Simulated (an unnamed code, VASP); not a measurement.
**GaI3 in two plane-wave programs**

Aim: how closely do two programs agree when they are given the same cell, functional and k mesh? The cell is generated by rule, not measured, and may not be a known phase. The cell is taken from a series of runs on this material, whose earlier steps may have relaxed, scaled, displaced or heated it; both programs get it as it stands.

Main program and level: unnamed code; plane waves, with VASP 6.6.1 beside it; PBEsol.

The structure was built from a prototype and need not be the compound's stable phase.

**1. The structure**

The structure is trigonal, space group R3m (No. 160). Conventional cell: a = 8.356 Å, b = 8.356 Å, c = 11.927 Å, α = 90.00°, β = 90.00°, γ = 120.00°. Ga has 3 I at 2.46 Å nearest. Nearest to I lie 1 Ga at 2.46 Å. Farther neighbours and most contacts between anions are not listed.

Structure file:

```xyz
4
Lattice="4.1782 2.4123 3.9758 -4.1782 2.4123 3.9758 0.0000 -4.8245 3.9758" Properties=species:S:1:pos:R:3 pbc="T T T"
Ga    0.0000    0.0000    1.5817
I     0.0000    2.3596    9.5234
I    -2.0435   -1.1798    9.5234
I     2.0435   -1.1798    9.5234
```

**2. VASP: relaxation of cell and atoms, PBEsol**

The relaxed volume is the usual yardstick between codes: in a stiff, nearly cubic crystal its relative difference is about their pressure difference at one cell divided by the bulk modulus.

Lines of VASP's logs that name or quote its potential files are left out.

INCAR

```
SYSTEM = GaI3
PREC = Accurate
ENCUT = 500
EDIFF = 1E-07
NELM = 120
ISMEAR = 0
SIGMA = 0.01
LREAL = .FALSE.
ALGO = Normal
GGA = PS
NBANDS = 23
LORBIT = 11
LWAVE = .FALSE.
LCHARG = .FALSE.
ISIF = 3
IBRION = 2
NSW = 80
EDIFFG = -0.005
LASPH = .TRUE.
GGA_COMPAT = .FALSE.
NELMIN = 4
EFERMI = MIDGAP
KPAR = 2
```

POSCAR

```
GaI3
1.0
    4.1781770000      2.4122720000      3.9758260000
   -4.1781770000      2.4122720000      3.9758260000
    0.0000000000     -4.8245430000      3.9758260000
Ga I
1 3
Direct
    0.1326105058      0.1326105058      0.1326105333
    0.9614726005      0.9614726005      0.4723837194
    0.4723836919      0.9614726005      0.9614726280
    0.9614726005      0.4723836919      0.9614726280
```

KPOINTS

```
Automatic mesh
0
Gamma
6 6 6
0 0 0
```

The projector-augmented-wave data sets are Ga_d and I (PBE family, release 64).

Launch:

```
$ mpirun -np 2 vasp_std
```

Numbers of over 12 decimals in the logs are rounded to 6 here.

Output:

```text
[banner, memory and clock lines left out]
running    2 mpi-ranks, on    1 nodes
 distrk:  each k-point on    1 cores,    2 groups
 distr:  one band on    1 cores,    1 groups

 POSCAR found type information on POSCAR GaI
 POSCAR found :  2 types and       4 ions
|                                                                             |
|               ----> ADVICE to this user running VASP <----                  |
|                                                                             |
|     You enforced a specific xc type in the INCAR file but a different       |
|     [... a line on the potential file left out ...]
|     I HOPE YOU KNOW WHAT YOU ARE DOING!                                     |
|                                                                             |

 LDA part: xc-table for (Slater+PW92), standard interpolation
 POSCAR, INCAR and KPOINTS ok, starting setup
 FFT: planning ... GRIDC
 FFT: planning ... GRID_SOFT
 FFT: planning ... GRID
 WAVECAR not read
 entering main loop
       N       E                     dE             d eps       ncg     rms          rms(c)
DAV:   1     0.228382908915E+03    0.22838E+03   -0.13140E+04  1472   0.126E+03
DAV:   2     0.159423319625E+02   -0.21244E+03   -0.20490E+03  1920   0.258E+02
DAV:   3    -0.912338389976E+01   -0.25066E+02   -0.24954E+02  1780   0.925E+01
DAV:   4    -0.101794539749E+02   -0.10561E+01   -0.10550E+01  2233   0.209E+01
DAV:   5    -0.101968922739E+02   -0.17438E-01   -0.17437E-01  2109   0.264E+00    0.723E+00
DAV:   6    -0.991783003923E+01    0.27906E+00   -0.33260E-01  1880   0.148E+01    0.467E+00
DAV:   7    -0.985257484499E+01    0.65255E-01   -0.31254E-01  2043   0.456E+00    0.593E-01
DAV:   8    -0.985369042371E+01   -0.11156E-02   -0.41357E-02  1808   0.251E+00    0.528E-01
DAV:   9    -0.985520259127E+01   -0.15122E-02   -0.51456E-03  1770   0.510E-01    0.169E-01
DAV:  10    -0.985525618962E+01   -0.53598E-04   -0.53652E-04  2307   0.183E-01    0.645E-02
DAV:  11    -0.985548818889E+01   -0.23200E-03   -0.20225E-04  1627   0.785E-02    0.163E-02
DAV:  12    -0.985549586032E+01   -0.76714E-05   -0.93591E-06  1867   0.235E-02    0.241E-02
DAV:  13    -0.985549933500E+01   -0.34747E-05   -0.64652E-06  1668   0.211E-02    0.900E-03
DAV:  14    -0.985549904451E+01    0.29048E-06   -0.98453E-07  1904   0.168E-02    0.380E-03
DAV:  15    -0.985549904057E+01    0.39449E-08   -0.79221E-08  1212   0.212E-03
   1 F= -.98554990E+01 E0= -.98554990E+01  d E =-.985550E+01
[...]
2 F= -.98555006E+01 E0= -.98555006E+01  d E =-.151383E-05
[...]
3 F= -.98555020E+01 E0= -.98555020E+01  d E =-.292371E-05
 curvature:   0.14 expect dE= 0.154E-05 dE for cont linesearch  0.120E-05
 ZBRENT: interpolating
 opt :   0.8222  next Energy=    -9.855501 (dE=-0.207E-05)
 bond charge predicted
       N       E                     dE             d eps       ncg     rms          rms(c)
DAV:   1    -0.985551872356E+01   -0.16691E-04   -0.28814E-04  2057   0.197E-01    0.249E-02
DAV:   2    -0.985550599899E+01    0.12725E-04   -0.29829E-05  1966   0.850E-02    0.111E-02
DAV:   3    -0.985550233067E+01    0.36683E-05   -0.76147E-06  2352   0.250E-02    0.447E-03
DAV:   4    -0.985550184560E+01    0.48508E-06   -0.68720E-07  1717   0.596E-03    0.316E-03
DAV:   5    -0.985550166743E+01    0.17817E-06   -0.53040E-08  1030   0.409E-03    0.115E-03
DAV:   6    -0.985550161626E+01    0.51176E-07   -0.48238E-08   883   0.289E-03
   4 F= -.98555016E+01 E0= -.98555016E+01  d E =-.257569E-05
 curvature:  -0.07 expect dE=-0.667E-06 dE for cont linesearch -0.271E-07
 trial: gam= 0.66402 g(F)=  0.985E-06 g(S)=  0.901E-05 ort =-0.279E-05 (trialstep = 0.964E+00)
 search vector abs. value=  0.148E-04
 reached required accuracy - stopping structural energy minimisation
```

Hardware: 2 MPI ranks of Intel Xeon Platinum 8259CL at 2.50GHz (Skylake/Cascade Lake), shared host.

From OUTCAR (step 2):

```text
ion  position               nearest neighbor table
   1  0.133  0.133  0.133-   3 2.46   4 2.46   2 2.46
   2  0.961  0.961  0.472-   1 2.46
   3  0.472  0.961  0.961-   1 2.46
   4  0.961  0.472  0.961-   1 2.46

  LATTYP: Found a trigonal (rhomboedric) cell.
 ALAT       =     6.2516723795
 COS(alpha) =     0.1066714096

 Subroutine GETGRP returns: Found  6 space group operations
 (whereof  6 operations were pure point group operations)

The static configuration has the point symmetry C_3v.

 Found     32 irreducible k-points:

   k-points           NKPTS =     32   k-points in BZ     NKDIM =     32   number of bands    NBANDS=     23

   dimension x,y,z NGX =    48 NGY =   48 NGZ =   48
   dimension x,y,z NGXF=    96 NGYF=   96 NGZF=   96

   ENCUT  =  500.0 eV  36.75 Ry    6.06 a.u.  11.40 11.40 11.40*2*pi/ulx,y,z

   NELECT =      34.0000    total number of electrons

 k-points in reciprocal lattice and weights: Automatic mesh
   0.00000000  0.00000000  0.00000000       0.005
   0.16666667  0.00000000 -0.00000000       0.028
   0.33333333  0.00000000 -0.00000000       0.028
   0.50000000  0.00000000 -0.00000000       0.014
   0.16666667  0.16666667 -0.00000000       0.028
   0.33333333  0.16666667 -0.00000000       0.056
   0.50000000  0.16666667  0.00000000       0.056
  -0.33333333  0.16666667 -0.00000000       0.056
  -0.16666667  0.16666667  0.00000000       0.028
[...]
-0.33333333  0.50000000  0.33333333       0.028
   0.50000000  0.50000000  0.50000000       0.005

 average (electrostatic) potential at core
       1 -70.9720       2 -95.6692       3 -95.6692       4 -95.6692

 E-fermi :  -0.2402

 k-point     1 :       0.0000    0.0000    0.0000
  band No.  band energies     occupation
    ...
     13      -2.1300      2.00000
     14      -2.0057      2.00000
     15      -1.5696      2.00000
     16      -1.5696      2.00000
     17      -1.3388      2.00000
     18       0.6049      0.00000
     19       1.7363      0.00000
     20       3.8106      0.00000
     21       4.5310      0.00000
     22       4.5310      0.00000
    ...

 k-point     2 :       0.1667    0.0000   -0.0000
  band No.  band energies     occupation
    ...
     13      -2.1356      2.00000
     14      -2.0076      2.00000
     15      -1.6831      2.00000
     16      -1.6286      2.00000
     17      -1.3924      2.00000
     18       0.9222      0.00000
     19       1.8649      0.00000
     20       3.9954      0.00000
     21       4.5615      0.00000
     22       4.7873      0.00000
    ...

 k-point     3 :       0.3333    0.0000   -0.0000
  band No.  band energies     occupation
    ...
     13      -2.1402      2.00000
     14      -2.0936      2.00000
     15      -1.8048      2.00000
     16      -1.7741      2.00000
     17      -1.4503      2.00000
     18       1.5265      0.00000
     19       2.1397      0.00000
     20       4.3790      0.00000
     21       4.6960      0.00000
     22       5.4095      0.00000
    ...

  Total       -0.0161282     -0.0161282      0.0150491      0.0000000      0.0000000      0.0000000
  in kB       -0.1074076     -0.1074077      0.1002214      0.0000000      0.0000000      0.0000000
  external PRESSURE =      -0.0381980 kB  Pullay stress =       0.0000000 kB

  energy-cutoff  :      500.00
  volume of cell :      240.58
      direct lattice vectors                 reciprocal lattice vectors
     4.178923200  2.412702819  3.976874550     0.119648047  0.069078831  0.083817909
    -4.178923200  2.412702819  3.976874550    -0.119648047  0.069078831  0.083817909
     0.000000000 -4.825404637  3.976874550     0.000000000 -0.138157662  0.083817927

 POSITION                                       TOTAL-FORCE (eV/Angst)
 -----------------------------------------------------------------------------------
      0.00000     -0.00000      1.58201        -0.000000     -0.000000     -0.002630
      0.00000      2.35989      9.52596        -0.000000      0.001933      0.000877
     -2.04373     -1.17995      9.52596        -0.001674     -0.000966      0.000877
      2.04373     -1.17995      9.52596         0.001674     -0.000966      0.000877
 -----------------------------------------------------------------------------------
    total drift:                                0.000000      0.000247      0.000543

  FREE ENERGIE OF THE ION-ELECTRON SYSTEM (eV)
  ---------------------------------------------------
  free  energy   TOTEN  =        -9.8555016163 eV

  energy  without entropy=       -9.8555016163  energy(sigma->0) =       -9.85550162

 reached required accuracy - stopping structural energy minimisation

 total charge
# of ion       s       p       d       tot
------------------------------------------
    1        0.889   0.691  10.015  11.594
    2        1.512   2.763   0.016   4.291
    3        1.512   2.763   0.016   4.291
    4        1.512   2.763   0.016   4.291
--------------------------------------------------
tot          5.425   8.980  10.063  24.468

[... 3 further parts left out ...]
```

CONTCAR:

```
GaI3
   1.00000000000000
     4.1789231995676257    2.4127028186960029    3.9768745502675862
    -4.1789231995676257    2.4127028186960029    3.9768745502675862
     0.0000000000000000   -4.8254046369496795    3.9768745501075715
  Ga              I
     1     3
Direct
     0.1326005495849560    0.1326005495849560    0.1326005770849567
     0.9614649365998735    0.9614649365998735    0.4724090034153032
     0.4724089759153030    0.9614649365998739    0.9614649640998743
     0.9614649365998739    0.4724089759153030    0.9614649640998743
```

The gap is read on the k-mesh alone, so it is an upper bound where the band edges lie off the mesh. The PAW data sets were made with PBE, which is usual practice but a small mismatch for other functionals. The run keeps the 6 symmetry operations of its start, so it cannot find a distortion of lower symmetry.

**3. The unnamed code: relaxation of cell and atoms, PBEsol**

The unnamed code runs on its default PAW (the set named soft_2) files.

The same cell, functional and mesh now go to the unnamed code, which takes its cutoff from its data sets.

input.yaml

```yaml
crystal:
  lattice:
    - [4.1781770814, 2.4122716626, 3.9758261461]
    - [-4.1781770814, 2.4122716626, 3.9758261461]
    - [0.0, -4.8245433253, 3.9758261461]
  atoms:
    - { symbol: Ga, position: [0.1326105163, 0.1326105163, 0.1326105163] }
    - { symbol: I, position: [0.9614725533, 0.9614725533, 0.4723836153] }
    - { symbol: I, position: [0.4723836153, 0.9614725533, 0.9614725533] }
    - { symbol: I, position: [0.9614725533, 0.4723836153, 0.9614725533] }
kpoints:
  mp_grid: { grid: [6, 6, 6] }
hamiltonian:
  xc: pbesol
scf:
  occupations: { method: fixed }
output:
  forces: true
  stress: true
  eigenvalues: true
relax:
  adjacent_minimum: "off"
  f_tol: 0.001
  max_steps: 60
  cell: { stress_tol: 0.01 }
```

Launch:

```
$ dft run input.yaml --threads 4 --pin off --max-ram 7168MiB --backend cpu --events-out ev --progress --plain --runs-dir out
```

Output:

```text
Engine: dft, aarch64-unknown-linux-gnu
Pseudopotentials: kind: paw
Pseudopotential: Ga, paw, valence charge 13, recommended cutoff 420 eV (normal), Ga.paw
Pseudopotential: I, paw, valence charge 17, recommended cutoff 420 eV (normal), I.paw
Functional definition: PBEsol
  exchange = pbesol_x
  correlation = pbesol_c
Crystal: 4 atoms, lattice volume = 240.432 Å³
Basis set: ecut = 420 eV, 4711 PW (Γ), exchange–correlation on 90×90×90 points (8 copies of the dense FFT grid, shifted against one another)
Bands: 39, of which v1, the nominal top of the filled ones, is band 32 counted from 1 (31 counted from 0)
Symmetry: 6 space group operations
Space group: R3m (ITA 160), of the structure as read, at distance tolerance 6.2e-5 Å
k-points: 32 of 216 (time reversal used)
Non-local potential: Ga, projectors of the file, l = 0: 2, l = 1: 2, l = 2: 3, l = 3: 1
Non-local potential: I, projectors of the file, l = 0: 2, l = 1: 2, l = 2: 2, l = 3: 2
PAW form: soft (Blöchl's): semilocal exchange-correlation on the pseudo side does not see the compensation charge
PAW frozen core: Ga, regenerated for the run's functional, and the local potential with it (the file was generated under x = pbe(κ = 0.804, μ = 0.219515), c = pbe(β = 0.066725))
PAW frozen core: I, regenerated for the run's functional, and the local potential with it (the file was generated under x = pbe(κ = 0.804, μ = 0.219515), c = pbe(β = 0.066725))
PAW one-centre angular grid: Ga, 590 points (default); XC on 64 Gauss nodes
PAW one-centre angular grid: I, 590 points (default); XC on 64 Gauss nodes
Initial density: superposition of atomic densities (neutral atoms: chi_scale 0, normalization atom), corrected by the library's trained network
Initial wavefunctions: pseudopotential atomic-orbital guess
Functional: x = pbesol(κ = 0.804, μ = 0.123457), c = pbesol(β = 0.046)
SCF iter   1: F=—  HF=-26041.309532 eV  |F-HF|=—  |Δ(HF+E_count)|=         —  Δρ=1.49e-3  dr2=5.00e-3  ethr=1.77e-3  ⟨swp⟩=5.8  Hψ=4551  notcnv=0  defer=156
preconditioner: auto → Resta (q_TF=auto, 2.188 Å⁻¹)  ε∞=2.2  [insulator: Δε(μ)=1.674 eV  Ē_g=12.722 eV  n_scr=44 (ndim 8)  ℏωp=14.0 eV  f_vac=0.352  ε∞_Penn≈2.2  vacuum switching on, ρ_ref=1.2e-2 e/Å³]
SCF iter   2: F=—  HF=-26041.309615 eV  |F-HF|=—  |Δ(HF+E_count)|=   8.28e-5  Δρ=7.97e-4  dr2=1.70e-3  ethr=7.81e-6  ⟨swp⟩=3.0  Hψ=2174  notcnv=0  defer=160
SCF iter   3: F=—  HF=-26041.310035 eV  |F-HF|=—  |Δ(HF+E_count)|=   4.20e-4  Δρ=3.61e-4  dr2=3.06e-4  ethr=2.65e-6  ⟨swp⟩=2.7  Hψ=1825  notcnv=0  defer=160
SCF iter   4: F=—  HF=-26041.310154 eV  |F-HF|=—  |Δ(HF+E_count)|=   1.20e-4  Δρ=9.39e-5  dr2=4.43e-5  ethr=4.78e-7  ⟨swp⟩=2.0  Hψ=1797  notcnv=0  defer=160
SCF iter   5: F=—  HF=-26041.310148 eV  |F-HF|=—  |Δ(HF+E_count)|=   6.30e-6  Δρ=5.19e-5  dr2=6.47e-6  ethr=6.92e-8  ⟨swp⟩=3.2  Hψ=2605  notcnv=0  defer=160
SCF iter   6: F=—  HF=-26041.310145 eV  |F-HF|=—  |Δ(HF+E_count)|=   3.06e-6  Δρ=1.32e-5  dr2=5.29e-7  ethr=1.01e-8  ⟨swp⟩=2.0  Hψ=1733  notcnv=0  defer=160
SCF iter   7: F=-26041.310145 eV  HF=-26041.310145 eV  |F-HF|=1.57e-8  |Δ(HF+E_count)|=   4.04e-7  Δρ=2.98e-6  dr2=2.44e-8  ethr=1.56e-10  ⟨swp⟩=16.5  Hψ=7947  notcnv=0
SCF 1 converged in 7 iterations: F = -26041.310145 eV  dr2 = 2.44e-8
  greatest PAW one-centre occupation: 0.999 electrons in one spin orbital (limit 2), on the I atom at site 2 (counted from 0), in its partial waves of l = 2
relax step   1: F+E_penalty+E_count = -26041.31014527 eV  Δ(F+E_penalty+E_count) = +0.000e0 eV  max|allowed force component| = 2.019e-3 eV/Å  Δτ_max = 0.0000 Å  P = +0.001 GPa  Ω = 240.432 Å³  (7 SCF iters, dr2 threshold 1.00e-7 eV, accepted)
[...]
relax step   5: F+E_penalty+E_count = -26041.31013724 eV  Δ(F+E_penalty+E_count) = +1.563e-5 eV  max|allowed force component| = 8.249e-4 eV/Å  Δτ_max = 0.0007 Å  P = +0.002 GPa  Ω = 240.822 Å³  energy of the carried Pulay correction = -3.687e-5 eV  (9 SCF iters, accepted)
[...]
relax step   6: F+E_penalty+E_count = -26041.31010684 eV  Δ(F+E_penalty+E_count) = +3.040e-5 eV  max|allowed force component| = 3.910e-4 eV/Å  Δτ_max = 0.0005 Å  P = -0.000 GPa  Ω = 241.189 Å³  energy of the carried Pulay correction = -7.149e-5 eV  (8 SCF iters, accepted)
[...]
relax step   7: F+E_penalty+E_count = -26041.31017520 eV  Δ(F+E_penalty+E_count) = -6.836e-5 eV  max|allowed force component| = 3.992e-4 eV/Å  Δτ_max = 0.0000 Å  P = -0.000 GPa  Ω = 241.189 Å³  stress off target by 5.04e-4 GPa  SCF on the basis re-selected at this cell (its energy is not comparable with the rows above)  (9 SCF iters)
basis re-selected at this cell: Δ(F+E_penalty+E_count) = -6.836e-5 eV, ΔP = -0.000 GPa vs the last step (what re-selecting the basis moved, of the pressure what is left beyond the Pulay correction that the steps carried, after the strain that the cell walked since its last selection, with what the two solves' SCF thresholds leave and, on support functions, any second-order correction that the steps lacked; it is no m [...]
SCF converged after 9 iterations
Free energy (F): -26041.310175 eV
Harris-Foulkes:  -26041.310175 eV  (|F-HF|=7.28e-12)
Internal energy: -26041.310175 eV  (E = F + TS)
E sigma→0 (E₀):  -26041.310175 eV
Fermi energy:    0.456289 eV
--- Per-component energies (eV) ---
  E_band       = -1528.354046
  E_kinetic    = 680.290371
  E_local      = -11101.333256  (includes V_loc(G=0)·N_el)
  E_nonlocal   = 160.249653
  E_hartree    = 5417.146488
  E_xc         = -446.527355
  E_vxc        = -438.537730  (∫ρ·V_xc dr)
  E_paw        = -16159.822683  (= ΣΔE_a)
  E_vpaw       = -1663.315937  (= ΣTr[D̂ρ^β])
  E_aug_tail   = -0.000099  (compensation charges beyond the density's cutoff)
  E_ewald      = -4593.412697
  E_core_change = 2.099404  (= ΣΔE_core)
  E_smearing   = -0.000000  (= −TS)
  E_closure    = -0.000000  (closes the sum)
  Σ components = -26041.310175   (vs F -26041.310175, Δ=0.00e0)
--- Forces (eV/Å), atoms counted from 1 ---
  atom   1  Ga     0.00000000     0.00000000    -0.00025440
  atom   2  I     -0.00000000     0.00039916     0.00008478
  atom   3  I     -0.00034568    -0.00019958     0.00008478
  atom   4  I      0.00034568    -0.00019958     0.00008478
  max |Σ_I F_I| component: 6.11e-8 eV/Å
--- Stress (GPa, compression-positive) ---
       -0.000504       0.000000      -0.000000
        0.000000      -0.000504      -0.000000
       -0.000000      -0.000000      -0.000445
  P = ⅓ Tr σ = -0.0005 GPa (-0.005 kbar)
--- Band table (eV; the first three rows and the last of 32) ---
  k-point 0: bands = [... 28 lower, -0.4730, -0.0335, -0.0335, 0.2102, 2.1435, 3.2816, 5.3497, 6.0854, ... 3 higher]
  k-point 1: bands = [... 28 lower, -0.4711, -0.1476, -0.0912, 0.1555, 2.4608, 3.4100, 5.5341, 6.1152, ... 3 higher]
  k-point 2: bands = [... 28 lower, -0.5537, -0.2645, -0.2400, 0.0949, 3.0644, 3.6845, 5.9214, 6.2445, ... 3 higher]
  k-point 31: bands = [... 28 lower, -0.3593, 0.1342, 0.1342, 0.4563, 2.4105, 4.1545, 6.1069, 6.1069, ... 3 higher]
--- Relaxed structure (6 steps of the walk, 5 accepted, 1 SCFs on fresh bases) ---
  F+E_penalty+E_count = -26041.31017520 eV   max|allowed force component| = 3.992e-4 eV/Å   (the final SCF, on the basis selected at the relaxed cell)
  cell:  # Å, volume = 241.1891 Å³
    - [4.175781, 2.410888, 3.992930]
    - [-4.175781, 2.410888, 3.992930]
    - [0, -4.821777, 3.992930]
  atoms:
    - { symbol: Ga, position: [0.132545, 0.132545, 0.132545] }
    - { symbol: I, position: [0.961395, 0.961395, 0.472605] }
    - { symbol: I, position: [0.472605, 0.961395, 0.961395] }
    - { symbol: I, position: [0.961395, 0.472605, 0.961395] }
```

Run time: 99 s. Hardware: 4 threads of Arm Neoverse V2, shared host.

The column dr2 measures how far the density is from self-consistency, as an energy; F and HF (Harris–Foulkes) agree once it is small.

**4. Side by side**

Known differences besides the potentials themselves: fixed occupations in the unnamed code, narrow Gaussian smearing in VASP; the data sets hold 64 valence electrons in the unnamed code (on its default PAW (the set named soft_2) files) and 34 in VASP; the cutoff is 420 eV in the unnamed code and 500 eV in VASP; the unnamed code makes its cores anew for this functional, VASP keeps those of its PBE data sets; the unnamed code adds a Pulay correction to the stress that steers its cell, VASP none. Total energies have different zeros and are not compared.

Both answers:

| quantity | unnamed code | VASP | difference |
| --- | --- | --- | --- |
| volume (Å³) | 241.19 | 240.58 | +0.25 % |
| edge a after relaxation, in the typed setting (Å) | 6.260 | 6.253 | +0.12 % |

**5. Outcome**

```yaml
difference_in_volume_relaxation_of_cell_and_atoms_pbesol: 0.25 %
```

The difference in volume is 0.25 % (relaxation of cell and atoms, PBEsol), within the 1.2 % picked in this series as the mark of a large difference, as far as the stopping tolerances let one tell. The data sets hold unlike numbers of valence electrons (64 in the unnamed code and 34 in VASP), so part of the differences may come from the potentials. 3 further pairs of this series are not shown here. How closely two codes agree says nothing of how well the functional describes the real material.

[Lines on the potential files, build, host, timing and source positions are cut from VASP's logs without a mark.]

[Logs are printed without paths, hosts, clocks, repeated set-up lines and the standing remarks that a program may print on its own settings, such as how far it seeks lower states.]

[Hosts, paths, dates, database ids (printed as entryN), source tags and the programs' standing remarks are cut or masked in the printed files.]

[VASP runs that did not converge can be left out without a line of their own.]
